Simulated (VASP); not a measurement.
# Ti3Nb (Pm-3m) in VASP: a series of runs, part 2 of 2

VASP 6.6.1. The steps go on from the part before.

### Step 3. Relaxation of volume and atoms at fixed shape, PBEsol

This run uses another cell than the first one, of 17.80 Å³/atom.

INCAR

```
SYSTEM = Ti3Nb
PREC = Accurate
ENCUT = 600
EDIFF = 1E-6
ISMEAR = -1
SIGMA = 0.1
LREAL = .False.
LASPH = .True.
NELM = 80
ALGO = Normal
ISIF = 8
LWAVE = .False.
LCHARG = .False.
GGA = PS
IBRION = 2
NSW = 50
EDIFFG = -0.03
```

KPOINTS

```
Automatic mesh
0
Gamma
  5 5 5
  0 0 0
```

POSCAR

```
Ti3Nb
1.0
    4.1450000000      0.0000000000      0.0000000000
    0.0000000000      4.1450000000      0.0000000000
    0.0000000000      0.0000000000      4.1450000000
Ti Nb
3 1
Direct
    0.0000000000      0.0000000000      0.0000000000
    0.0000000000      0.5000000000      0.5000000000
    0.5000000000      0.0000000000      0.5000000000
    0.5000000000      0.5000000000      0.0000000000
```

Potentials or basis: VASP PAW PBE potentials, release 64 (Ti_sv, Nb_sv).

The run is started by

```sh
$ cat potpaw_PBE.64/Ti_sv/POTCAR potpaw_PBE.64/Nb_sv/POTCAR > POTCAR
$ mpirun -np 1 vasp_std > vasp.out
```

OUTCAR:

```text
SYSTEM = Ti3Nb
   PREC = Accurate
   ENCUT = 600
   EDIFF = 1E-6
   ISMEAR = -1
   LREAL = .False.
   LASPH = .True.
   NELM = 80
   ISIF = 8
   GGA = PS
   IBRION = 2
   NSW = 50
   EDIFFG = -0.03

 ion  position               nearest neighbor table
   1  0.000  0.000  0.000-   4 2.93   4 2.93   4 2.93   4 2.93
   2  0.000  0.500  0.500-   4 2.93   4 2.93   4 2.93   4 2.93
   3  0.500  0.000  0.500-   4 2.93   4 2.93   4 2.93   4 2.93
   4  0.500  0.500  0.000-   1 2.93   2 2.93   3 2.93   2 2.93   3 2.93   1 2.93   3 2.93   3 2.93
                             1 2.93   2 2.93   2 2.93   1 2.93

  LATTYP: Found a simple cubic cell.
 ALAT       =     4.1450000000

  Lattice vectors:

 A1 = (   4.1450000000,   0.0000000000,   0.0000000000)
 A2 = (   0.0000000000,   4.1450000000,   0.0000000000)
 A3 = (   0.0000000000,   0.0000000000,   4.1450000000)

Analysis of symmetry for initial positions (statically):
=====================================================================
 Subroutine PRICEL returns:
 Original cell was already a primitive cell.

 Routine SETGRP: Setting up the symmetry group for a
 simple cubic supercell.

 Subroutine GETGRP returns: Found 48 space group operations
 (whereof 16 operations were pure point group operations)
 out of a pool of 48 trial point group operations.

The static configuration has the point symmetry D_4h.
 The point group associated with its full space group is O_h .

Analysis of symmetry for dynamics (positions and initial velocities):
=====================================================================
 Subroutine PRICEL returns:
 Original cell was already a primitive cell.

 Routine SETGRP: Setting up the symmetry group for a
 simple cubic supercell.

 Subroutine GETGRP returns: Found 48 space group operations
 (whereof 16 operations were pure point group operations)
 out of a pool of 48 trial point group operations.

The dynamic configuration has the point symmetry D_4h.
 The point group associated with its full space group is O_h .

 Subroutine INISYM returns: Found 48 space group operations
 (whereof 16 operations are pure point group operations),
 and found     1 'primitive' translations

----------------------------------------------------------------------------------------

                                     Primitive cell

  volume of cell :      71.2153

  direct lattice vectors                    reciprocal lattice vectors
     4.145000000  0.000000000  0.000000000     0.241254524  0.000000000  0.000000000
     0.000000000  4.145000000  0.000000000     0.000000000  0.241254524  0.000000000
     0.000000000  0.000000000  4.145000000     0.000000000  0.000000000  0.241254524

  length of vectors
     4.145000000  4.145000000  4.145000000     0.241254524  0.241254524  0.241254524

  position of ions in fractional coordinates (direct lattice)
     0.000000000  0.000000000  0.000000000
     0.000000000  0.500000000  0.500000000
     0.500000000  0.000000000  0.500000000
     0.500000000  0.500000000  0.000000000

  ion indices of the primitive-cell ions
   primitive index   ion index
                 1           1
                 2           2
                 3           3
                 4           4

----------------------------------------------------------------------------------------

 KPOINTS: Automatic mesh

Automatic generation of k-mesh.
 Grid dimensions read from file:
 generate k-points for:    5    5    5

 Generating k-lattice:

  Cartesian coordinates                     Fractional coordinates (reciprocal lattice)
     0.048250905  0.000000000  0.000000000     0.200000000  0.000000000  0.000000000
     0.000000000  0.048250905  0.000000000     0.000000000  0.200000000  0.000000000
     0.000000000  0.000000000  0.048250905     0.000000000  0.000000000  0.200000000

  Length of vectors
     0.048250905  0.048250905  0.048250905

  Shift w.r.t. Gamma in fractional coordinates (k-lattice)
     0.000000000  0.000000000  0.000000000

 Subroutine IBZKPT returns following result:
 ===========================================

 Found     10 irreducible k-points:

 Following reciprocal coordinates:
            Coordinates               Weight
  0.000000  0.000000  0.000000      1.000000
  0.200000  0.000000  0.000000      6.000000
  0.400000  0.000000  0.000000      6.000000
  0.200000  0.200000  0.000000     12.000000
  0.400000  0.200000  0.000000     24.000000
  0.400000  0.400000  0.000000     12.000000
  0.200000  0.200000  0.200000      8.000000
  0.400000  0.200000  0.200000     24.000000
  0.400000  0.400000  0.200000     24.000000
  0.400000  0.400000  0.400000      8.000000
   k-points           NKPTS =     10   k-points in BZ     NKDIM =     10   number of bands    NBANDS=     29
   number of dos      NEDOS =    301   number of ions     NIONS =      4
   total plane-waves  NPLWV =  46656
   dimension x,y,z NGX =    36 NGY =   36 NGZ =   36
   dimension x,y,z NGXF=    72 NGYF=   72 NGZF=   72
   ions per type =               3   1
   NGX,Y,Z   is equivalent  to a cutoff of  14.44, 14.44, 14.44 a.u.
   NGXF,Y,Z  is equivalent  to a cutoff of  28.88, 28.88, 28.88 a.u.
 SYSTEM =  Ti3Nb
   PREC   = accura    normal or accurate (medium, high low for compatibility)
   ISTART =      0    job   : 0-new  1-cont  2-samecut
   ICHARG =      2    charge: 1-file 2-atom 10-const
   ISPIN  =      1    spin polarized calculation?
   LNONCOLLINEAR =      F non collinear calculations
   LSORBIT =      F    spin-orbit coupling
   LASPH  =      T    aspherical Exc in radial PAW
   ENCUT  =  600.0 eV  44.10 Ry    6.64 a.u.   8.28  8.28  8.28*2*pi/ulx,y,z
   NELM   =     80;   NELMIN=  2; NELMDL= -5     # of ELM steps
   EDIFF  = 0.1E-05   stopping-criterion for ELM
   LREAL  =      F    real-space projection
   EDIFFG = -.3E-01   stopping-criterion for IOM
   NSW    =     50    number of steps for IOM
   IBRION =      2    ionic relax: 0-MD 1-quasi-New 2-CG
   NFREE  =      1    steps in history (QN), initial steepest desc. (CG)
   ISIF   =      8    stress and relaxation
   ISYM   =      2    0-nonsym 1-usesym 2-fastsym
   POTIM  = 0.5000    time-step for ionic-motion
   TEBEG  =    0.0;   TEEND  =   0.0 temperature during run
   PSTRESS=    0.0 pullay stress
   NELECT =      49.0000    total number of electrons
   NUPDOWN=      -1.0000    fix difference up-down
   EMIN   =  10.00;   EMAX   =-10.00  energy-range for DOS
   EFERMI =   0.00;   METHOD = LEGACY
   ISMEAR =    -1;   SIGMA  =   0.10  broadening in eV -4-tet -1-fermi 0-gaus
   EFERMI_NEDOS =   21; number of points for ismear=-14 and -15
   IALGO  =     38    algorithm
   IMIX   =      4    mixing-type and parameters
     AMIX     =   0.40;   BMIX     =  1.00
     AMIX_MAG =   1.60;   BMIX_MAG =  1.00
  volume/ion in A,a.u.               =      17.80       120.15
  Fermi-wavevector in a.u.,A,eV,Ry     =   1.445270  2.731164 28.419923  2.088805
  Thomas-Fermi vector in A             =   2.563471
   LORBIT       =      0    0 simple, 1 ext, 2 COOP (PROOUT), +10 PAW based schemes
   GGA     = PS    functional components
   LHFCALC =     F    Hartree Fock is set to
   AEXX    =    0.0000 exact exchange contribution
   IVDW    =     0    specifies the selected vdW correction
   LEPSILON=     F    determine dielectric tensor
   LRPA    =     F    only Hartree local field effects (RPA)
 conjugate gradient relaxation of ions
 non-spin polarized calculation
  energy-cutoff  :      600.00
  volume of cell :       71.22
 maximum number of plane-waves:      2393
 NGX is ok and might be reduce to    36
   NGX = 17   NGY = 17   NGZ = 17

--------------------------------------- Ionic step        1  -------------------------------------------

 number of electron      49.0000007 magnetization

 Free energy of the ion-electron system (eV)
  ---------------------------------------------------
  ext. energy  EPLUGINS =         0.00000000
  ---------------------------------------------------
  free energy    TOTEN  =       -35.64673813 eV

  energy without entropy =      -35.42506800  energy(sigma->0) =      -35.53590306

------------------------ aborting loop because EDIFF is reached ----------------------------------------

  FORCE on cell =-STRESS in cart. coord.  units (eV):
  Direction    XX          YY          ZZ          XY          YZ          ZX
  --------------------------------------------------------------------------------------
  -------------------------------------------------------------------------------------
  Total       -2.6221247     -2.6221247     -2.6221247      0.0000000      0.0000000      0.0000000
  in kB      -58.9916195    -58.9916195    -58.9916195      0.0000000      0.0000000      0.0000000
  external PRESSURE =     -58.9916195 kB  Pullay stress =       0.0000000 kB
[... 61 lines left out ...]
  energy  without entropy=      -35.4484799051  energy(sigma->0) =      -35.54928408

--------------------------------------- Ionic step        3  -------------------------------------------

 number of electron      49.0000006 magnetization

 Free energy of the ion-electron system (eV)
  ---------------------------------------------------
  ext. energy  EPLUGINS =         0.00000000
  ---------------------------------------------------
  free energy    TOTEN  =       -35.71243653 eV

  energy without entropy =      -35.50160431  energy(sigma->0) =      -35.60702042

 E-fermi :   9.3344     XC(G=0): -12.0643

 val. band max:        9.3280403492   @ k =   0.4000   0.4000   0.4000
 cond. band min:       9.3767789725   @ k =   0.4000   0.4000   0.2000
 fundamental gap:      0.0487386233
 Fermi energy:         9.3344148160

 k-point     1 :       0.0000    0.0000    0.0000
  band No.  band energies     occupation
      1     -47.1153      2.00000
      2     -46.9724      2.00000
      3     -46.9724      2.00000
      4     -44.8938      2.00000
      5     -23.6796      2.00000
      6     -23.6796      2.00000
[... 340 lines left out ...]
  FREE ENERGIE OF THE ION-ELECTRON SYSTEM (eV)
  ---------------------------------------------------
  free  energy   TOTEN  =       -35.7124365349 eV

  energy  without entropy=      -35.5016043076  energy(sigma->0) =      -35.60702042

 reached required accuracy - stopping structural energy minimisation
```

CONTCAR:

```text
Ti3Nb
   1.00000000000000
     4.0777762416764665    0.0000000000000000    0.0000000000000000
     0.0000000000000000    4.0777762416764665    0.0000000000000000
     0.0000000000000000    0.0000000000000000    4.0777762416764665
  Ti              Nb
     3     1
Direct
     0.0000000000000000    0.0000000000000000    0.0000000000000000
     0.0000000000000000    0.5000000000000000    0.5000000000000000
     0.5000000000000000    0.0000000000000000    0.5000000000000000
     0.5000000000000000    0.5000000000000000    0.0000000000000000

  0.00000000E+00  0.00000000E+00  0.00000000E+00
  0.00000000E+00  0.00000000E+00  0.00000000E+00
  0.00000000E+00  0.00000000E+00  0.00000000E+00
  0.00000000E+00  0.00000000E+00  0.00000000E+00
```

It took 1.7 min on 1 thread of Intel Xeon 6975P-C (Granite Rapids), shared host; peak memory 0.22 GiB.

What came out:

* Free energy: -35.7124 eV
* Relaxed volume: 16.95 Å³/atom
* Relaxed cell: a = 4.078 Å, b = 4.078 Å, c = 4.078 Å, α = 90.00°, β = 90.00°, γ = 90.00°
* Space group after relaxing (to 0.1 Å): Pm-3m (No. 221)
* Energy gained by relaxing: 16.4 meV/atom
* Ionic steps: 3
* Pressure after relaxing: 0.0 GPa
* Band gap on the k mesh: zero (an odd number of electrons rules out a gap without spin polarisation)

The path:
```csv
step,energy change (eV),largest force (eV/Å),pressure (GPa),volume (Å³)
1,0.0000,0.0000,-5.90,71.22
2,-0.0034,0.0000,6.65,64.67
3,-0.0657,0.0000,-0.03,67.81
```

Final structure:
```yaml
crystal:
  lattice:
    - [4.07778, 0.00000, 0.00000]
    - [0.00000, 4.07778, 0.00000]
    - [0.00000, 0.00000, 4.07778]
  atoms:
    - { symbol: Ti, position: [0.00000, 0.00000, 0.00000] }
    - { symbol: Ti, position: [0.00000, 0.50000, 0.50000] }
    - { symbol: Ti, position: [0.50000, 0.00000, 0.50000] }
    - { symbol: Nb, position: [0.50000, 0.50000, 0.00000] }
```

Caveat: the PAW data sets were made with another functional, which shifts forces and pressure a little.
